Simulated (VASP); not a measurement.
Input:

```
CELL_PARAMETERS angstrom
      1.77973    -3.08259     0.00000
      1.77973     3.08259     0.00000
      0.00000     0.00000     5.58501
ATOMIC_POSITIONS crystal
  Pt 0.00000 0.00000 0.00000
  S  0.33333 0.66667 0.22084
  S  0.66667 0.33333 0.77916
```

Level of theory: SCAN meta-GGA, VASP's PBE PAW potentials (set 64) (plane waves; VASP 6.6.1). Settings: 520 eV cut-off, 7×7×4 Γ-centred mesh, Gaussian smearing of 0.050 eV, potentials Pt S.

The ions and cell shape at fixed volume are relaxed. What does this cell relax into?

```
CELL_PARAMETERS angstrom
      1.76277    -3.05321     0.00000
      1.76277     3.05321     0.00000
      0.00000     0.00000     5.69299
ATOMIC_POSITIONS crystal
  Pt 0.00000 0.00000 0.00000
  S  0.33333 0.66667 0.21486
  S  0.66667 0.33333 0.78514
```
Space group P-3m1 (164), at a tolerance of 0.03 Å.

How much energy does the relaxation gain?

The energy (σ→0) changes by -6.4 meV/atom, in 6 ionic steps.

| step | E(σ→0) (eV) | max force (eV/Å) | pressure (GPa) | volume (Å³) |
|---|---|---|---|---|
| 1 | -91.0729 | 0.401 | -3.75 | 61.28 |
| 2 | -91.0869 | 0.151 | -2.13 | 61.28 |
| 3 | -91.0904 | 0.046 | -0.84 | 61.28 |
| 4 | -91.0904 | 0.059 | -0.75 | 61.28 |
| 5 | -91.0918 | 0.022 | -0.53 | 61.28 |
| 6 | -91.0920 | 0.003 | -0.43 | 61.28 |

The compound is PtS2 in the 1T layered structure. This cell is one point of a volume scan, at 1.03 of the reference volume. Symmetry was kept, so distortions that lower it aren't found.
